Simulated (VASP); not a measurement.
OSZICAR of a VASP run on MoSe$_{2}$ (2H layered):

OSZICAR:
```
...
DAV:  13    -0.113791659984E+03   -0.72117E-05   -0.30181E-06   871   0.130E-02    0.557E-03
DAV:  14    -0.113791658350E+03    0.16334E-05   -0.16154E-06   629   0.103E-02    0.371E-03
DAV:  15    -0.113791660320E+03   -0.19695E-05   -0.57187E-07   560   0.443E-03    0.845E-04
DAV:  16    -0.113791659407E+03    0.91263E-06   -0.12841E-07   538   0.233E-03
   2 F= -.11379166E+03 E0= -.11379166E+03  d E =0.168841E-01
       N       E                     dE             d eps       ncg     rms          rms(c)
DAV:   1    -0.114409682313E+03   -0.61802E+00   -0.15179E+01  1006   0.305E+01    0.741E+00
DAV:   2    -0.113927774908E+03    0.48191E+00   -0.31449E+00  1126   0.113E+01    0.199E+00
DAV:   3    -0.113824316509E+03    0.10346E+00   -0.75434E-01  1170   0.355E+00    0.103E+00
DAV:   4    -0.113807461358E+03    0.16855E-01   -0.12596E-01  1121   0.220E+00    0.552E-01
DAV:   5    -0.113831961384E+03   -0.24500E-01   -0.16149E-02  1090   0.101E+00    0.427E-01
DAV:   6    -0.113847333223E+03   -0.15372E-01   -0.14649E-02  1116   0.772E-01    0.108E-01
DAV:   7    -0.113847402353E+03   -0.69129E-04   -0.22742E-03  1201   0.335E-01    0.451E-02
DAV:   8    -0.113848575789E+03   -0.11734E-02   -0.70163E-04  1081   0.191E-01    0.189E-02
DAV:   9    -0.113848726616E+03   -0.15083E-03   -0.13278E-04  1160   0.797E-02    0.739E-03
DAV:  10    -0.113848750324E+03   -0.23708E-04   -0.81812E-06  1082   0.209E-02    0.482E-03
DAV:  11    -0.113848757445E+03   -0.71208E-05   -0.37455E-06   955   0.143E-02    0.280E-03
DAV:  12    -0.113848761806E+03   -0.43614E-05   -0.21401E-06   642   0.114E-02    0.954E-04
DAV:  13    -0.113848761242E+03    0.56422E-06   -0.16397E-07   517   0.300E-03
   3 F= -.11384876E+03 E0= -.11384876E+03  d E =-.402177E-01
       N       E                     dE             d eps       ncg     rms          rms(c)
DAV:   1    -0.113913719949E+03   -0.64958E-01   -0.28097E+00  1022   0.116E+01    0.146E+00
DAV:   2    -0.113867294850E+03    0.46425E-01   -0.16671E-01  1020   0.264E+00    0.608E-01
DAV:   3    -0.113864587474E+03    0.27074E-02   -0.20195E-02  1161   0.883E-01    0.349E-01
DAV:   4    -0.113863464915E+03    0.11226E-02   -0.68004E-03  1055   0.497E-01    0.227E-01
DAV:   5    -0.113864510350E+03   -0.10454E-02   -0.17439E-03  1069   0.338E-01    0.545E-02
DAV:   6    -0.113864482911E+03    0.27439E-04   -0.24201E-03  1190   0.317E-01    0.499E-02
DAV:   7    -0.113865097328E+03   -0.61442E-03   -0.75859E-04  1214   0.175E-01    0.895E-03
DAV:   8    -0.113865110155E+03   -0.12826E-04   -0.23738E-05  1065   0.300E-02    0.560E-03
DAV:   9    -0.113865119211E+03   -0.90561E-05   -0.87717E-06  1099   0.214E-02    0.300E-03
DAV:  10    -0.113865121709E+03   -0.24988E-05   -0.10648E-06   622   0.773E-03    0.203E-03
DAV:  11    -0.113865122072E+03   -0.36229E-06   -0.35059E-07   531   0.470E-03
   4 F= -.11386512E+03 E0= -.11386512E+03  d E =-.163608E-01
       N       E                     dE             d eps       ncg     rms          rms(c)
DAV:   1    -0.113865200297E+03   -0.78588E-04   -0.32826E-03  1022   0.395E-01    0.505E-02
DAV:   2    -0.113865140638E+03    0.59659E-04   -0.19107E-04  1034   0.889E-02    0.207E-02
DAV:   3    -0.113865138592E+03    0.20456E-05   -0.22988E-05  1139   0.300E-02    0.123E-02
DAV:   4    -0.113865137800E+03    0.79253E-06   -0.78126E-06  1062   0.168E-02
   5 F= -.11386514E+03 E0= -.11386514E+03  d E =-.163766E-01
       N       E                     dE             d eps       ncg     rms          rms(c)
DAV:   1    -0.113886920662E+03   -0.21782E-01   -0.80306E-01   999   0.570E+00    0.841E-01
DAV:   2    -0.113874144486E+03    0.12776E-01   -0.12012E-01  1158   0.208E+00    0.446E-01
DAV:   3    -0.113871189631E+03    0.29549E-02   -0.16222E-02  1111   0.615E-01    0.172E-01
DAV:   4    -0.113871027451E+03    0.16218E-03   -0.38963E-03  1027   0.357E-01    0.766E-02
DAV:   5    -0.113871176576E+03   -0.14912E-03   -0.74958E-04  1083   0.178E-01    0.420E-02
DAV:   6    -0.113871406761E+03   -0.23018E-03   -0.61175E-04  1060   0.151E-01    0.159E-02
DAV:   7    -0.113871542399E+03   -0.13564E-03   -0.12776E-04  1074   0.763E-02    0.347E-03
DAV:   8    -0.113871550775E+03   -0.83761E-05   -0.10948E-05  1200   0.248E-02    0.241E-03
DAV:   9    -0.113871555657E+03   -0.48824E-05   -0.15998E-06   629   0.938E-03    0.116E-03
DAV:  10    -0.113871555586E+03    0.70984E-07   -0.40270E-07   524   0.469E-03
   6 F= -.11387156E+03 E0= -.11387156E+03  d E =-.641779E-02
       N       E                     dE             d eps       ncg     rms          rms(c)
DAV:   1    -0.114021509773E+03   -0.14995E+00   -0.71563E+00   999   0.170E+01    0.253E+00
DAV:   2    -0.113910973856E+03    0.11054E+00   -0.11074E+00  1165   0.633E+00    0.136E+00
DAV:   3    -0.113881878056E+03    0.29096E-01   -0.14713E-01  1095   0.185E+00    0.519E-01
DAV:   4    -0.113880695586E+03    0.11825E-02   -0.35700E-02  1034   0.105E+00    0.221E-01
DAV:   5    -0.113882241777E+03   -0.15462E-02   -0.62253E-03  1106   0.504E-01    0.128E-01
DAV:   6    -0.113883922982E+03   -0.16812E-02   -0.54868E-03  1055   0.450E-01    0.513E-02
DAV:   7    -0.113885380294E+03   -0.14573E-02   -0.12898E-03  1090   0.241E-01    0.121E-02
DAV:   8    -0.113885491497E+03   -0.11120E-03   -0.93058E-05  1223   0.717E-02    0.775E-03
DAV:   9    -0.113885527379E+03   -0.35883E-04   -0.15577E-05  1183   0.293E-02    0.439E-03
DAV:  10    -0.113885534570E+03   -0.71910E-05   -0.50108E-06   948   0.169E-02    0.118E-03
DAV:  11    -0.113885539367E+03   -0.47970E-05   -0.21882E-06   782   0.111E-02    0.951E-04
DAV:  12    -0.113885538267E+03    0.11002E-05   -0.27789E-07   503   0.400E-03    0.467E-04
DAV:  13    -0.113885539347E+03   -0.10803E-05   -0.76949E-08   496   0.228E-03    0.159E-04
DAV:  14    -0.113885538965E+03    0.38191E-06   -0.16835E-08   496   0.105E-03
   7 F= -.11388554E+03 E0= -.11388554E+03  d E =-.204012E-01
       N       E                     dE             d eps       ncg     rms          rms(c)
DAV:   1    -0.114421638902E+03   -0.53610E+00   -0.27995E+01   992   0.336E+01    0.509E+00
DAV:   2    -0.114007455636E+03    0.41418E+00   -0.47515E+00  1166   0.129E+01    0.275E+00
DAV:   3    -0.113880368902E+03    0.12709E+00   -0.59679E-01  1087   0.374E+00    0.105E+00
DAV:   4    -0.113875942987E+03    0.44259E-02   -0.13999E-01  1041   0.198E+00    0.419E-01
DAV:   5    -0.113881662179E+03   -0.57192E-02   -0.22560E-02  1085   0.948E-01    0.256E-01
DAV:   6    -0.113887941865E+03   -0.62797E-02   -0.19782E-02  1077   0.854E-01    0.108E-01
DAV:   7    -0.113893880287E+03   -0.59384E-02   -0.50229E-03  1070   0.474E-01    0.330E-02
DAV:   8    -0.113894515354E+03   -0.63507E-03   -0.39946E-04  1196   0.146E-01    0.178E-02
DAV:   9    -0.113894729486E+03   -0.21413E-03   -0.82255E-05  1170   0.681E-02    0.106E-02
DAV:  10    -0.113894801658E+03   -0.72172E-04   -0.32770E-05  1019   0.428E-02    0.274E-03
DAV:  11    -0.113894829744E+03   -0.28086E-04   -0.14085E-05   920   0.282E-02    0.196E-03
DAV:  12    -0.113894829411E+03    0.33348E-06   -0.15746E-06   734   0.950E-03
   8 F= -.11389483E+03 E0= -.11389483E+03  d E =-.296916E-01
       N       E                     dE             d eps       ncg     rms          rms(c)
DAV:   1    -0.114307541525E+03   -0.41271E+00   -0.10390E+01  1029   0.249E+01    0.526E+00
DAV:   2    -0.114003481542E+03    0.30406E+00   -0.39470E+00  1148   0.114E+01    0.228E+00
DAV:   3    -0.113842698537E+03    0.16078E+00   -0.73229E-01  1134   0.373E+00    0.777E-01
DAV:   4    -0.113855006475E+03   -0.12308E-01   -0.10413E-01   992   0.176E+00    0.300E-01
DAV:   5    -0.113858905470E+03   -0.38990E-02   -0.16165E-02  1140   0.749E-01    0.224E-01
DAV:   6    -0.113873100376E+03   -0.14195E-01   -0.13792E-02  1077   0.668E-01    0.998E-02
DAV:   7    -0.113875728592E+03   -0.26282E-02   -0.26796E-03  1052   0.355E-01    0.387E-02
DAV:   8    -0.113876773967E+03   -0.10454E-02   -0.53868E-04  1100   0.168E-01    0.203E-02
DAV:   9    -0.113877099224E+03   -0.32526E-03   -0.21769E-04  1159   0.981E-02    0.749E-03
DAV:  10    -0.113877138150E+03   -0.38926E-04   -0.95783E-06  1015   0.232E-02    0.678E-03
DAV:  11    -0.113877177304E+03   -0.39154E-04   -0.13950E-05   922   0.282E-02    0.425E-03
DAV:  12    -0.113877189652E+03   -0.12348E-04   -0.57586E-06   941   0.177E-02    0.376E-03
DAV:  13    -0.113877191388E+03   -0.17360E-05   -0.43819E-07   524   0.450E-03    0.181E-03
DAV:  14    -0.113877190429E+03    0.95962E-06   -0.43486E-07   510   0.495E-03
   9 F= -.11387719E+03 E0= -.11387719E+03  d E =0.176390E-01
       N       E                     dE             d eps       ncg     rms          rms(c)
DAV:   1    -0.114153289494E+03   -0.27610E+00   -0.64484E+00  1042   0.195E+01    0.446E+00
DAV:   2    -0.113925790865E+03    0.22750E+00   -0.18008E+00  1133   0.813E+00    0.156E+00
DAV:   3    -0.113881297520E+03    0.44493E-01   -0.35669E-01  1125   0.260E+00    0.600E-01
DAV:   4    -0.113874726746E+03    0.65708E-02   -0.53033E-02  1043   0.144E+00    0.308E-01
DAV:   5    -0.113884680541E+03   -0.99538E-02   -0.77865E-03  1177   0.669E-01    0.243E-01
DAV:   6    -0.113894925993E+03   -0.10245E-01   -0.92319E-03  1094   0.635E-01    0.645E-02
DAV:   7    -0.113895212125E+03   -0.28613E-03   -0.14202E-03  1144   0.264E-01    0.265E-02
DAV:   8    -0.113895910987E+03   -0.69886E-03   -0.31971E-04  1058   0.131E-01    0.125E-02
DAV:   9    -0.113896069085E+03   -0.15810E-03   -0.11194E-04  1083   0.783E-02    0.502E-03
DAV:  10    -0.113896087363E+03   -0.18278E-04   -0.55495E-06  1056   0.184E-02    0.390E-03
DAV:  11    -0.113896087986E+03   -0.62369E-06   -0.10220E-06   594   0.701E-03
  10 F= -.11389609E+03 E0= -.11389609E+03  d E =-.125858E-02
```

Task: Which electronic solver shows in the log?

Result: It is blocked Davidson (ALGO = Normal, or the opening steps of other solvers). The INCAR had ALGO = Normal.

Task: Can the final energy be trusted as converged?

Result: The calculation finished and met its thresholds. It stopped with EDIFF = 1E-6, NELM = 100, NSW = 60 and EDIFFG = -0.02 after 10 ionic steps (r2SCAN meta-GGA, plane waves, VASP's PBE PAW potentials (set 64)). Energy and stress use the plane-wave basis of the starting cell.

The compound is MoSe2 in the 2H layered structure. This run relaxes it. Symmetry was kept, so distortions that lower it aren't found. The start is the result of an earlier pass.
